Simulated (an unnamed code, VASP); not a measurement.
**AsH (honeycomb As sheet capped with H on both sides): VASP beside the unnamed code**

Wanted: the spread between two codes on one cell, functional and k mesh. Of the first pair: The structure shown is the end of the unnamed-code relaxation below.

Program: the unnamed code. Level of theory: plane waves, with VASP 6.6.1 beside it; PBE. Results are calculated unless marked as measured.

## 1. The starting structure

The cell holds 4 atoms: 2 As and 2 H. Its edges and angles: a = 4.635 Å, b = 4.635 Å, c = 16.150 Å, α = 90.0°, β = 90.0°, γ = 120.0°. As first built, before any earlier steps moved the atoms or strained the cell (in the runner's words): own sheet built from covalent radii; start for a relaxation. Vacuum lies along c.

## 2. The unnamed code: relaxation, PBE

The unnamed code runs on its default PAW (the set named soft_2) files.

This run makes the geometry at which the two programs are then compared.

input.yaml reads:

```yaml
crystal:
  lattice:
    - [4.6347499404, -3.068e-07, 0.0]
    - [-2.3173747045, 4.013811342, 0.0]
    - [0.0, 0.0, 16.15]
  atoms:
    - { symbol: As, position: [0.3333333333, 0.6666666667, 0.4995699858] }
    - { symbol: As, position: [0.6666666667, 0.3333333333, 0.5004300142] }
    - { symbol: H, position: [0.3333333333, 0.6666666667, 0.5943952957] }
    - { symbol: H, position: [0.6666666667, 0.3333333333, 0.4056047043] }
kpoints:
  mp_grid: { grid: [6, 6, 1] }
scf:
  occupations: { method: fermi_dirac, width: 0.05 }
  max_iter: 100
hamiltonian:
  xc: pbe
relax:
  adjacent_minimum: "off"
  f_tol: 0.01
  max_steps: 60
  cell: { fix: [c, alpha, beta] }
```

The run is started by

```console
> dft run input.yaml --threads 4 --pin off --max-ram 10240MiB --backend cpu --events-out ev --progress --plain --runs-dir out
```

Numbers of over 12 decimals in the logs are rounded to 6 here.

What it wrote:

```text
Engine: dft, x86_64-unknown-linux-gnu
Pseudopotentials: kind: paw
Pseudopotential: As, paw, valence charge 15, recommended cutoff 420 eV (normal), As.paw
Pseudopotential: H, paw, valence charge 1, recommended cutoff 420 eV (normal), H.paw
Functional definition: PBE
  parameter kappa = 0.804
  parameter beta = 0.066725
  exchange = pbe_x(kappa = kappa, mu = beta*pi^2/3)
  correlation = pbe_c(beta = beta)
Crystal: 4 atoms, lattice volume = 300.439 Å³
Basis set: ecut = 420 eV, 5891 PW (Γ), exchange–correlation on 64×64×216 points (8 copies of the dense FFT grid, shifted against one another)
Bands: 20, of which v1, the nominal top of the filled ones, is band 16 counted from 1 (15 counted from 0)
Symmetry: 12 space group operations
Space group: P-3m1 (ITA 164), of the structure as read, at distance tolerance 6.7e-5 Å
k-points: 7 of 36
Non-local potential: As, projectors of the file, l = 0: 2, l = 1: 2, l = 2: 3, l = 3: 1
Non-local potential: H, projectors of the file, l = 0: 2, l = 1: 1
PAW form: soft (Blöchl's): semilocal exchange-correlation on the pseudo side does not see the compensation charge
PAW one-centre angular grid: As, 590 points (default); XC on 64 Gauss nodes
PAW one-centre angular grid: H, 110 points (default); XC on 64 Gauss nodes
Initial density: superposition of atomic densities (neutral atoms: chi_scale 0, normalization atom), corrected by the library's trained network
Initial wavefunctions: pseudopotential atomic-orbital guess
Functional: x = pbe(κ = 0.804, μ = 0.219515), c = pbe(β = 0.066725)
SCF iter   1: F=—  HF=-9743.474978 eV  |F-HF|=—  |Δ(HF+E_count)|=         —  Δρ=1.85e-3  dr2=1.95e-2  ethr=1.77e-3  ⟨swp⟩=6.4  Hψ=722  notcnv=0
preconditioner: auto → LDOS  [insulator: Δε(μ)=1.610 eV  Ē_g=9.212 eV  σ=0.050 eV  W_gap=0.50  n_scr=38 (ndim 8)  ℏωp=7.4 eV  f_vac=0.720  D(μ)=1.11/eV (n_scr^D=4)  ε∞_Penn≈1.6  β→1.0]
SCF iter   2: F=—  HF=-9743.472744 eV  |F-HF|=—  |Δ(HF+E_count)|=   2.23e-3  Δρ=1.02e-3  dr2=3.44e-3  ethr=6.10e-5  ⟨swp⟩=3.1  Hψ=292  notcnv=0
SCF iter   3: F=—  HF=-9743.471626 eV  |F-HF|=—  |Δ(HF+E_count)|=   1.12e-3  Δρ=1.70e-4  dr2=1.33e-4  ethr=1.08e-5  ⟨swp⟩=3.1  Hψ=304  notcnv=0
SCF iter   4: F=—  HF=-9743.471638 eV  |F-HF|=—  |Δ(HF+E_count)|=   1.26e-5  Δρ=2.66e-5  dr2=1.84e-6  ethr=4.16e-7  ⟨swp⟩=3.0  Hψ=265  notcnv=0
SCF iter   5: F=—  HF=-9743.471676 eV  |F-HF|=—  |Δ(HF+E_count)|=   3.78e-5  Δρ=8.03e-6  dr2=2.22e-7  ethr=5.74e-9  ⟨swp⟩=2.0  Hψ=254  notcnv=0
SCF iter   6: F=-9743.471677 eV  HF=-9743.471676 eV  |F-HF|=1.56e-7  |Δ(HF+E_count)|=   1.91e-7  Δρ=2.98e-6  dr2=1.91e-8  ethr=3.13e-10  ⟨swp⟩=4.9  Hψ=507  notcnv=0
SCF 1 converged in 6 iterations: F = -9743.471677 eV  dr2 = 1.91e-8
  greatest PAW one-centre occupation: 0.999 electrons in one spin orbital (limit 2), on the As atom at site 1 (counted from 0), in its partial waves of l = 2
relax step   1: F+E_penalty+E_count = -9743.47167659 eV  Δ(F+E_penalty+E_count) = +0.000e0 eV  max|allowed force component| = 2.573e-3 eV/Å  Δτ_max = 0.0000 Å  P = +0.032 GPa  Ω = 300.439 Å³  fix = [c, alpha, beta]  reactions: c +0.001 GPa  (6 SCF iters, dr2 threshold 1.00e-7 eV, accepted)
Initial density: handed on by an earlier stage of this run
Initial wavefunctions: pseudopotential atomic-orbital guess (no wavefunctions were taken with the density)
iter 1 solved again at ethr=8.17e-8 eV; its pass at ethr=3.10e-3 eV (dr2=2.62e-5 eV) is discarded
SCF iter   1: F=—  HF=-9743.471646 eV  |F-HF|=—  |Δ(HF+E_count)|=         —  Δρ=3.06e-6  dr2=2.02e-8  ethr=8.17e-8  ⟨swp⟩=3.6  Hψ=1113  notcnv=0
preconditioner: auto → LDOS  [insulator: Δε(μ)=1.615 eV  Ē_g=9.174 eV  σ=0.050 eV  W_gap=0.50  n_scr=38 (ndim 8)  ℏωp=7.4 eV  f_vac=0.725  D(μ)=1.11/eV (n_scr^D=4)  ε∞_Penn≈1.7  β→1.0]
SCF iter   2: F=—  HF=-9743.471677 eV  |F-HF|=—  |Δ(HF+E_count)|=   3.03e-5  Δρ=1.29e-6  dr2=5.99e-9  ethr=6.31e-11  ⟨swp⟩=2.7  Hψ=289  notcnv=0
SCF iter   3: F=—  HF=-9743.471677 eV  |F-HF|=—  |Δ(HF+E_count)|=   2.80e-9  Δρ=5.13e-7  dr2=5.43e-10  ethr=1.87e-11  ⟨swp⟩=2.0  Hψ=253  notcnv=0
SCF iter   4: F=—  HF=-9743.471677 eV  |F-HF|=—  |Δ(HF+E_count)|=   6.88e-9  Δρ=1.80e-7  dr2=8.85e-11  ethr=1.70e-12  ⟨swp⟩=2.0  Hψ=254  notcnv=0
SCF iter   5: F=-9743.471677 eV  HF=-9743.471677 eV  |F-HF|=5.46e-12  |Δ(HF+E_count)|=  4.93e-10  Δρ=4.73e-8  dr2=4.92e-12  ethr=1.00e-12  ⟨swp⟩=4.1  Hψ=480  notcnv=0
SCF 2 converged in 5 iterations: F = -9743.471677 eV  dr2 = 4.92e-12
relax step   2: F+E_penalty+E_count = -9743.47167660 eV  Δ(F+E_penalty+E_count) = -9.455e-9 eV  max|allowed force component| = 2.561e-3 eV/Å  Δτ_max = 0.0000 Å  P = +0.032 GPa  Ω = 300.439 Å³  fix = [c, alpha, beta]  reactions: c +0.001 GPa  stress off target by 4.67e-2 GPa on what of the cell is left free  SCF on the basis re-selected at this cell (its energy is not comparable with the rows above)  (5 SCF iters)
basis re-selected at this cell: Δ(F+E_penalty+E_count) = -9.455e-9 eV, ΔP = +0.000 GPa vs the last step (what re-selecting the basis moved, of the pressure what is left beyond the Pulay correction that the steps carried, after the strain that the cell walked since its last selection, with what the two solves' SCF thresholds leave and, on support functions, any second-order correction that the steps lacked; it is no m [...]
SCF converged after 5 iterations
Free energy (F): -9743.471677 eV
Harris-Foulkes:  -9743.471677 eV  (|F-HF|=5.46e-12)
Internal energy: -9743.463956 eV  (E = F + TS)
E sigma→0 (E₀):  -9743.467816 eV
Entropy (-TS):   -0.007721 eV (-1.930 meV/atom)
Fermi energy:    -1.030274 eV
--- Per-component energies (eV) ---
  E_band       = -846.160586
  E_kinetic    = 229.700672
  E_local      = -14132.880686  (includes V_loc(G=0)·N_el)
  E_nonlocal   = -1338.224565
  E_hartree    = 7054.915621
  E_xc         = -174.764785
  E_vxc        = -179.208869  (∫ρ·V_xc dr)
  E_paw        = -3670.251112  (= ΣΔE_a)
  E_vpaw       = 464.623868  (= ΣTr[D̂ρ^β])
  E_aug_tail   = -0.002342  (compensation charges beyond the density's cutoff)
  E_ewald      = 2288.043240
  E_smearing   = -0.007721  (= −TS)
  E_closure    = 0.000000  (closes the sum)
  Σ components = -9743.471677   (vs F -9743.471677, Δ=0.00e0)
--- Forces (eV/Å), atoms counted from 1 ---
  atom   1  As     0.00000000     0.00000000     0.00256092
  atom   2  As    -0.00000000    -0.00000000    -0.00256092
  atom   3  H      0.00000000     0.00000000     0.00081698
  atom   4  H     -0.00000000    -0.00000000    -0.00081698
  max |Σ_I F_I| component: 1.08e-19 eV/Å
--- Stress (GPa, compression-positive) ---
        0.046657       0.000000       0.000000
        0.000000       0.046657      -0.000000
        0.000000       0.000000       0.001434
  P = ⅓ Tr σ = 0.0316 GPa (0.316 kbar)
--- Relaxed structure (1 steps of the walk, 1 accepted, 1 SCFs on fresh bases) ---
  F+E_penalty+E_count = -9743.47167660 eV   max|allowed force component| = 2.561e-3 eV/Å   (the final SCF, on the basis selected at the relaxed cell)
  cell:  # Å, volume = 300.4386 Å³
    - [4.634750, -3.0680196630009e-7, 0.0]
    - [-2.317375, 4.013811, 0.0]
    - [0.0, 0.0, 16.15]
  atoms:
    - { symbol: As, position: [0.333333, 0.666667, 0.4995699858] }
    - { symbol: As, position: [0.666667, 0.333333, 0.5004300142] }
    - { symbol: H, position: [0.333333, 0.666667, 0.5943952957] }
    - { symbol: H, position: [0.666667, 0.333333, 0.4056047043] }
```

Elapsed: 1.3 s, on 4 threads of Intel Xeon Platinum 8488C (Sapphire Rapids), shared host; peak memory 0.59 GiB.

## 3. VASP: single point, PBE, cell relaxed in part, pair 1

The same cell, functional, mesh and smearing now go to VASP, with its own data sets.

Lines of VASP's logs that name or quote its potential files are left out.

INCAR reads:

```
SYSTEM = AsH
PREC = Accurate
ENCUT = 500
EDIFF = 1E-06
NELM = 120
ISMEAR = -1
SIGMA = 0.05
LREAL = .FALSE.
ALGO = Normal
GGA = PE
NBANDS = 12
LORBIT = 11
LWAVE = .FALSE.
LCHARG = .FALSE.
ISIF = 2
LASPH = .TRUE.
GGA_COMPAT = .FALSE.
```

POSCAR reads:

```
AsH
1.0
    4.6347499404     -0.0000003068      0.0000000000
   -2.3173747045      4.0138113420      0.0000000000
    0.0000000000      0.0000000000     16.1500000000
As H
2 2
Direct
    0.3333333333      0.6666666667      0.4995699858
    0.6666666667      0.3333333333      0.5004300142
    0.3333333333      0.6666666667      0.5943952957
    0.6666666667      0.3333333333      0.4056047043
```

KPOINTS reads:

```
Automatic mesh
0
Gamma
6 6 1
0 0 0
```

Potentials, in the order of the species: As and H (PBE family, release 64).

The run is started by

```console
> mpirun -np 1 vasp_std
```

What it wrote:

```text
[banner, memory and clock lines left out]
running    1 mpi-ranks, on    1 nodes
 distrk:  each k-point on    1 cores,    1 groups
 distr:  one band on    1 cores,    1 groups

 POSCAR found type information on POSCAR AsH
 POSCAR found :  2 types and       4 ions
 LDA part: xc-table for (Slater+PW92), standard interpolation
 POSCAR, INCAR and KPOINTS ok, starting setup
 FFT: planning ... GRIDC
 FFT: planning ... GRID_SOFT
 FFT: planning ... GRID
 WAVECAR not read
 entering main loop
       N       E                     dE             d eps       ncg     rms          rms(c)
DAV:   1     0.653588936897E+02    0.65359E+02   -0.33373E+03   168   0.629E+02
DAV:   2    -0.783476219058E+01   -0.73194E+02   -0.69926E+02   280   0.106E+02
DAV:   3    -0.158457572364E+02   -0.80110E+01   -0.79408E+01   212   0.473E+01
DAV:   4    -0.160438903255E+02   -0.19813E+00   -0.19781E+00   204   0.857E+00
DAV:   5    -0.160477271102E+02   -0.38368E-02   -0.38363E-02   220   0.114E+00    0.542E+00
DAV:   6    -0.157124288356E+02    0.33530E+00   -0.21042E-01   192   0.282E+00    0.290E+00
DAV:   7    -0.155611627432E+02    0.15127E+00   -0.40238E-01   220   0.381E+00    0.425E-01
DAV:   8    -0.155550113712E+02    0.61514E-02   -0.27564E-02   224   0.111E+00    0.268E-01
DAV:   9    -0.155510644870E+02    0.39469E-02   -0.51738E-03   240   0.365E-01    0.969E-02
DAV:  10    -0.155498862057E+02    0.11783E-02   -0.92196E-04   216   0.170E-01    0.523E-02
DAV:  11    -0.155492858021E+02    0.60040E-03   -0.87891E-04   188   0.150E-01    0.350E-02
DAV:  12    -0.155498902526E+02   -0.60445E-03   -0.22603E-04   176   0.994E-02    0.207E-02
DAV:  13    -0.155499464651E+02   -0.56212E-04   -0.12535E-04   200   0.547E-02    0.123E-02
DAV:  14    -0.155502000472E+02   -0.25358E-03   -0.68299E-05   208   0.398E-02    0.114E-02
DAV:  15    -0.155505356950E+02   -0.33565E-03   -0.63841E-05   200   0.357E-02    0.447E-03
DAV:  16    -0.155505806703E+02   -0.44975E-04   -0.29836E-06   224   0.100E-02    0.362E-03
DAV:  17    -0.155506476622E+02   -0.66992E-04   -0.69721E-06   192   0.110E-02    0.207E-03
DAV:  18    -0.155506552887E+02   -0.76266E-05   -0.34748E-07   220   0.334E-03    0.693E-04
DAV:  19    -0.155506616911E+02   -0.64024E-05   -0.46309E-07   188   0.302E-03    0.719E-04
DAV:  20    -0.155506622260E+02   -0.53494E-06   -0.36310E-08   200   0.124E-03
   1 F= -.15550662E+02 E0= -.15546800E+02  d E =-.772368E-02
```

Hardware: 1 MPI rank of Intel Xeon Platinum 8375C at 2.90GHz (Ice Lake), shared host.

OUTCAR, selected parts (step 3):

```text
ion  position               nearest neighbor table
   1  0.333  0.667  0.500-   3 1.53   2 2.68   2 2.68   2 2.68
   2  0.667  0.333  0.500-   4 1.53   1 2.68   1 2.68   1 2.68
   3  0.333  0.667  0.594-   1 1.53
   4  0.667  0.333  0.406-   2 1.53

  LATTYP: Found a hexagonal cell.
 ALAT       =     4.6347499404
 C/A-ratio  =     3.4845461368

 Subroutine GETGRP returns: Found 12 space group operations
 (whereof 12 operations were pure point group operations)

The static configuration has the point symmetry D_3d.

 Found      7 irreducible k-points:

   k-points           NKPTS =      7   k-points in BZ     NKDIM =      7   number of bands    NBANDS=     12

   dimension x,y,z NGX =    36 NGY =   36 NGZ =  120
   dimension x,y,z NGXF=    72 NGYF=   72 NGZF=  240

   ENCUT  =  500.0 eV  36.75 Ry    6.06 a.u.   8.45  8.45 29.45*2*pi/ulx,y,z

   NELECT =      12.0000    total number of electrons

 k-points in reciprocal lattice and weights: Automatic mesh
   0.00000000  0.00000000  0.00000000       0.028
   0.16666667  0.00000000  0.00000000       0.167
   0.33333333  0.00000000  0.00000000       0.167
   0.50000000  0.00000000  0.00000000       0.083
   0.16666667  0.16666667  0.00000000       0.167
   0.33333333  0.16666667  0.00000000       0.333
   0.33333333  0.33333333  0.00000000       0.056

 average (electrostatic) potential at core
       1 -57.5413       2 -57.5413       3 -40.1881       4 -40.1881

 E-fermi :  -1.7932

 k-point     1 :       0.0000    0.0000    0.0000
  band No.  band energies     occupation
    ...
      2     -11.3435      2.00000
      3      -7.2641      2.00000
      4      -5.6222      2.00000
      5      -5.5853      2.00000
      6      -5.5853      2.00000
      7      -1.3008      0.00011
      8      -1.3008      0.00011
      9      -0.1307      0.00000
     10       1.0719      0.00000
     11       1.6372      0.00000
    ...

 k-point     2 :       0.1667    0.0000    0.0000
  band No.  band energies     occupation
    ...
      2     -11.7589      2.00000
      3      -7.4487      2.00000
      4      -5.8331      2.00000
      5      -5.7769      2.00000
      6      -4.9652      2.00000
      7      -1.3110      0.00013
      8      -0.6535      0.00000
      9       0.0098      0.00000
     10       1.2953      0.00000
     11       1.8682      0.00000
    ...

 k-point     3 :       0.3333    0.0000    0.0000
  band No.  band energies     occupation
    ...
      2     -12.6830      2.00000
      3      -7.4059      2.00000
      4      -6.2228      2.00000
      5      -6.1623      2.00000
      6      -4.3859      2.00000
      7      -0.5055      0.00000
      8       0.3228      0.00000
      9       0.7942      0.00000
     10       1.8466      0.00000
     11       2.1576      0.00000
    ...

  Total        0.1051878      0.1051878      0.2201379      0.0000000      0.0000000     -0.0000000
  in kB        0.5609450      0.5609450      1.1739502      0.0000000      0.0000000     -0.0000000
  external PRESSURE =       0.7652800 kB  Pullay stress =       0.0000000 kB

  energy-cutoff  :      500.00
  volume of cell :      300.44
      direct lattice vectors                 reciprocal lattice vectors
     4.634749940 -0.000000307  0.000000000     0.215761379  0.124569871  0.000000000
    -2.317374705  4.013811342  0.000000000     0.000000016  0.249139771  0.000000000
     0.000000000  0.000000000 16.150000000     0.000000000  0.000000000  0.061919505

 POSITION                                       TOTAL-FORCE (eV/Angst)
 -----------------------------------------------------------------------------------
      0.00000      2.67587      8.06806        -0.000000     -0.000000     -0.087200
      2.31738      1.33794      8.08194         0.000000      0.000000      0.087200
      0.00000      2.67587      9.59948        -0.000000     -0.000000      0.082508
      2.31738      1.33794      6.55052         0.000000      0.000000     -0.082508
 -----------------------------------------------------------------------------------
    total drift:                               -0.000000      0.000000      0.000000

  FREE ENERGIE OF THE ION-ELECTRON SYSTEM (eV)
  ---------------------------------------------------
  free  energy   TOTEN  =       -15.5506622260 eV

  energy  without entropy=      -15.5429385460  energy(sigma->0) =      -15.54680039

 total charge
# of ion       s       p       d       tot
------------------------------------------
    1        1.294   1.394   0.047   2.735
    2        1.294   1.394   0.047   2.735
    3        0.542   0.017   0.000   0.559
    4        0.542   0.017   0.000   0.559
--------------------------------------------------
tot          3.672   2.822   0.094   6.588

[... 3 further parts left out ...]
```

## 4. Comparison

Known differences besides the potentials themselves: the data sets hold 32 valence electrons in the unnamed code (on its default PAW (the set named soft_2) files) and 12 in VASP; the cutoff is 420 eV in the unnamed code and 500 eV in VASP; the unnamed code's pressure holds a Pulay correction, VASP's none. Total energies have different zeros and are not compared.

Both answers:

```
      quantity  unnamed  VASP  difference
pressure (GPa)    0.03  0.08       -0.04
```

Forces (eV/Å; atoms numbered as in POSCAR):

```
atom       unnamed x, y, z          VASP x, y, z
 As1   0.000, 0.000, 0.003  0.000, 0.000, -0.087
 As2  0.000, 0.000, -0.003   0.000, 0.000, 0.087
  H3   0.000, 0.000, 0.001   0.000, 0.000, 0.083
  H4  0.000, 0.000, -0.001  0.000, 0.000, -0.083
```

The forces differ by 50 meV/Å r.m.s., where the r.m.s. force is 0.001 eV/Å in the unnamed code and 0.049 eV/Å in VASP: the atoms lie near their places of rest in the unnamed code, so a percentage would say little (all taken over all components). Where the cell holds vacuum, a pressure given here is an average over it and none of the material.

## 5. The unnamed code: relaxation, PBE

The two programs are compared at the cell with which this relaxation starts, whose forces are those of its first step.

The structure compared here is the start of the unnamed-code relaxation; VASP solves that cell, so the two are compared at the walk's first step.

input.yaml reads:

```yaml
crystal:
  lattice:
    - [4.360931, 0.0, 0.0]
    - [-2.180465, 3.776677, 0.0]
    - [0.0, 0.0, 16.15]
  atoms:
    - { symbol: As, position: [0.33333333, 0.66666667, 0.50464396] }
    - { symbol: As, position: [0.66666667, 0.33333333, 0.49535604] }
    - { symbol: H, position: [0.33333333, 0.66666667, 0.59752322] }
    - { symbol: H, position: [0.66666667, 0.33333333, 0.40247678] }
kpoints:
  mp_grid: { grid: [5, 5, 1] }
scf:
  occupations: { method: fermi_dirac, width: 0.05 }
  max_iter: 100
hamiltonian:
  xc: pbe
relax:
  adjacent_minimum: "off"
  f_tol: 0.05
  max_steps: 40
  cell: { fix: [c, alpha, beta] }
```

The run is started by

```console
> dft run input.yaml --threads 4 --pin off --max-ram 10240MiB --backend cpu --events-out ev --progress --plain --runs-dir out
```

What it wrote:

```text
[...]
Crystal: 4 atoms, lattice volume = 265.988 Å³
Basis set: ecut = 420 eV, 5219 PW (Γ), exchange–correlation on 60×60×216 points (8 copies of the dense FFT grid, shifted against one another)
Bands: 20, of which v1, the nominal top of the filled ones, is band 16 counted from 1 (15 counted from 0)
Symmetry: 12 space group operations
[...]
k-points: 5 of 25
[...]
--- Relaxed structure (4 steps of the walk, 4 accepted, 1 SCFs on fresh bases) ---
[...]
cell:  # Å, volume = 300.4386 Å³
    - [4.634750, -3.068007883022835e-7, 0]
    - [-2.317375, 4.013811, 0]
    - [0, 0, 16.15]
  atoms:
    - { symbol: As, position: [0.333333, 0.666667, 0.499570] }
    - { symbol: As, position: [0.666667, 0.333333, 0.500430] }
    - { symbol: H, position: [0.333333, 0.666667, 0.594395] }
    - { symbol: H, position: [0.666667, 0.333333, 0.405605] }
[key lines of the parts left out:]
SCF converged after 6 iterations
Free energy (F): -9743.517632 eV
Fermi energy:    -1.389655 eV
P = ⅓ Tr σ = 0.0112 GPa (0.112 kbar)
```

Elapsed: 2.6 s, on 4 threads of Intel Xeon Platinum 8488C (Sapphire Rapids), shared host; peak memory 0.57 GiB.

(Part 1 of 2 ends here.)

[Lines on the potential files, build, host, timing and source positions are cut from VASP's logs without a mark.]

[Logs are printed without paths, hosts, clocks, repeated set-up lines and the standing remarks that a program may print on its own settings, such as how far it seeks lower states.]

[Hosts, paths, dates, database ids (printed as entryN), source tags and the programs' standing remarks are cut or masked in the printed files.]

[VASP runs that did not converge can be left out without a line of their own.]
